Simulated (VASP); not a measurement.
# Ti2Sn (P6_3/mmc) in VASP: settings compared, part 2 of 2

VASP 6.6.1. The steps go on from the part before.

### 4 Single point, r2SCAN

This run uses another cell than the first one, of 18.40 Å³/atom, 0.994 times its volume.

Contents of INCAR:

```
SYSTEM = Ti2Sn
PREC = Accurate
ENCUT = 520
EDIFF = 1E-6
ISMEAR = 0
SIGMA = 0.1
LREAL = .False.
LASPH = .True.
NELM = 150
ALGO = Normal
ISIF = 2
LWAVE = .False.
LCHARG = .False.
METAGGA = R2SCAN
LMIXTAU = .True.
NBANDS = 47
KPAR = 4
```

Contents of KPOINTS:

```
Automatic mesh
0
Gamma
  8 8 6
  0 0 0
```

Contents of POSCAR:

```
Ti2Sn                                   
1.0
    4.7537555119      0.0000000000      0.0000000000
   -2.3768777559      4.1168730378      0.0000000000
    0.0000000000      0.0000000000      5.6422286993
  Ti              Sn            
     4     2
Direct
     0.0000000000000000    0.0000000000000000    0.0000000000000000
     0.0000000000000000    0.0000000000000000    0.5000000000000000
     0.3333333300000021    0.6666666699999979    0.7500000000000000
     0.6666666699999979    0.3333333300000021    0.2500000000000000
     0.3333333300000021    0.6666666699999979    0.2500000000000000
     0.6666666699999979    0.3333333300000021    0.7500000000000000
```

Potentials or basis: VASP PAW PBE potentials, release 64 (Ti_sv, Sn_d).

The run is started by

```console
$ cat potpaw_PBE.64/Ti_sv/POTCAR potpaw_PBE.64/Sn_d/POTCAR > POTCAR
$ mpirun -np 4 vasp_std > vasp.out
```

OUTCAR:

```text
SYSTEM = Ti2Sn
   PREC = Accurate
   ENCUT = 520
   EDIFF = 1E-6
   ISMEAR = 0
   LREAL = .False.
   LASPH = .True.
   NELM = 150
   ISIF = 2
   METAGGA = R2SCAN

 ion  position               nearest neighbor table
   1  0.000  0.000  0.000-   2 2.82   2 2.82   6 3.09   5 3.09   6 3.09   5 3.09   6 3.09   5 3.09

   2  0.000  0.000  0.500-   1 2.82   1 2.82   6 3.09   5 3.09   6 3.09   5 3.09   6 3.09   5 3.09

   3  0.333  0.667  0.750-   6 2.74   6 2.74   6 2.74   5 2.82   5 2.82
   4  0.667  0.333  0.250-   5 2.74   5 2.74   5 2.74   6 2.82   6 2.82
   5  0.333  0.667  0.250-   4 2.74   4 2.74   4 2.74   3 2.82   3 2.82   1 3.09   2 3.09   2 3.09
                             1 3.09   2 3.09   1 3.09
   6  0.667  0.333  0.750-   3 2.74   3 2.74   3 2.74   4 2.82   4 2.82   1 3.09   2 3.09   1 3.09
                             2 3.09   1 3.09   2 3.09

  LATTYP: Found a hexagonal cell.
 ALAT       =     4.7537555119
 C/A-ratio  =     1.1868992179

  Lattice vectors:

 A1 = (   4.7537555119,   0.0000000000,   0.0000000000)
 A2 = (  -2.3768777559,   4.1168730378,   0.0000000000)
 A3 = (   0.0000000000,   0.0000000000,   5.6422286993)

Analysis of symmetry for initial positions (statically):
=====================================================================
 Subroutine PRICEL returns:
 Original cell was already a primitive cell.

 Routine SETGRP: Setting up the symmetry group for a
 hexagonal supercell.

 Subroutine GETGRP returns: Found 24 space group operations
 (whereof 12 operations were pure point group operations)
 out of a pool of 24 trial point group operations.

The static configuration has the point symmetry D_3d.
 The point group associated with its full space group is D_6h.

Analysis of symmetry for dynamics (positions and initial velocities):
=====================================================================
 Subroutine PRICEL returns:
 Original cell was already a primitive cell.

[... 138 lines left out ...]
  Fermi-wavevector in a.u.,A,eV,Ry     =   1.445421  2.731450 28.425861  2.089242
  Thomas-Fermi vector in A             =   2.563605
   LORBIT       =      0    0 simple, 1 ext, 2 COOP (PROOUT), +10 PAW based schemes
   METAGGA = R2SCAN    functional components
   LHFCALC =     F    Hartree Fock is set to
   AEXX    =    0.0000 exact exchange contribution
   IVDW    =     0    specifies the selected vdW correction
   LEPSILON=     F    determine dielectric tensor
   LRPA    =     F    only Hartree local field effects (RPA)
 non-spin polarized calculation
 Gauss-broadening in eV      SIGMA  =   0.10
  energy-cutoff  :      520.00
  volume of cell :      110.42
 maximum number of plane-waves:      2997
 NGX is ok and might be reduce to    36
   NGX = 17   NGY = 17   NGZ = 21

 number of electron      76.0000030 magnetization

 Free energy of the ion-electron system (eV)
  ---------------------------------------------------
  ext. energy  EPLUGINS =         0.00000000
  ---------------------------------------------------
  free energy    TOTEN  =      -103.56499604 eV

  energy without entropy =     -103.56051114  energy(sigma->0) =     -103.56275359

 E-fermi :   9.6845     XC(G=0): -12.5769

 val. band max:        9.6522507639   @ k =   0.5000   0.0000   0.1667
 cond. band min:       9.8466464453   @ k =   0.3750   0.1250   0.3333
 fundamental gap:      0.1943956814
 Fermi energy:         9.6844528607

 k-point     1 :       0.0000    0.0000    0.0000
  band No.  band energies     occupation
      1     -49.6859      2.00000
      2     -49.6778      2.00000
      3     -49.4940      2.00000
      4     -49.4402      2.00000
      5     -25.0675      2.00000
      6     -25.0425      2.00000
[... 1189 lines left out ...]
     46      11.5717      0.00000
     47      11.6974      0.00000

 [... further k-points ...]

------------------------ aborting loop because EDIFF is reached ----------------------------------------

  FORCE on cell =-STRESS in cart. coord.  units (eV):
  Direction    XX          YY          ZZ          XY          YZ          ZX
  --------------------------------------------------------------------------------------
  -------------------------------------------------------------------------------------
  Total       -0.9200868     -0.9200868     -0.8285810     -0.0000000      0.0000000     -0.0000000
  in kB      -13.3500958    -13.3500959    -12.0223827     -0.0000000      0.0000000     -0.0000000
  external PRESSURE =     -12.9075248 kB  Pullay stress =       0.0000000 kB

 VOLUME and BASIS-vectors are now :
 -----------------------------------------------------------------------------
  energy-cutoff  :      520.00
  volume of cell :      110.42
      direct lattice vectors                 reciprocal lattice vectors
     4.753755512  0.000000000  0.000000000     0.210359998  0.121451401  0.000000000
    -2.376877756  4.116873038  0.000000000     0.000000000  0.242902803  0.000000000
     0.000000000  0.000000000  5.642228699     0.000000000  0.000000000  0.177234928

 POSITION                                       TOTAL-FORCE (eV/Angst)
 -----------------------------------------------------------------------------------
      0.00000      0.00000      0.00000         0.000000     -0.000000      0.000000
      0.00000      0.00000      2.82111         0.000000     -0.000000      0.000000
     -0.00000      2.74458      4.23167        -0.000000      0.000000      0.000000
      2.37688      1.37229      1.41056         0.000000     -0.000000      0.000000
     -0.00000      2.74458      1.41056         0.000000      0.000000      0.000000
      2.37688      1.37229      4.23167        -0.000000     -0.000000      0.000000
 -----------------------------------------------------------------------------------
    total drift:                               -0.000014      0.000008     -0.000000

  FREE ENERGIE OF THE ION-ELECTRON SYSTEM (eV)
  ---------------------------------------------------
  free  energy   TOTEN  =      -103.5649960387 eV

  energy  without entropy=     -103.5605111374  energy(sigma->0) =     -103.56275359
```

stdout:

```text
POSCAR found type information on POSCAR TiSn
 POSCAR found :  2 types and       6 ions
 scaLAPACK will be used
 -----------------------------------------------------------------------------
|                                                                             |
|                                                                             |
|     You enforced a specific xc type in the INCAR file but a different       |
|     I HOPE YOU KNOW WHAT YOU ARE DOING!                                     |
|                                                                             |
 -----------------------------------------------------------------------------

 LDA part: xc-table for (None), standard interpolation
 POSCAR, INCAR and KPOINTS ok, starting setup
 FFT: planning ... GRIDC
 FFT: planning ... GRID_SOFT
 FFT: planning ... GRID
 WAVECAR not read
 entering main loop
```

It took 3.5 min on 4 MPI ranks of AMD EPYC 9R45 (Zen 5), shared host; peak memory 0.33 GiB.

Results:

- Free energy: -103.5650 eV
- Pressure: -1.3 GPa
- Band gap on the k mesh: none (metal or under the smearing width)

Caveat: the PAW data sets were made with another functional, which shifts forces and pressure a little.
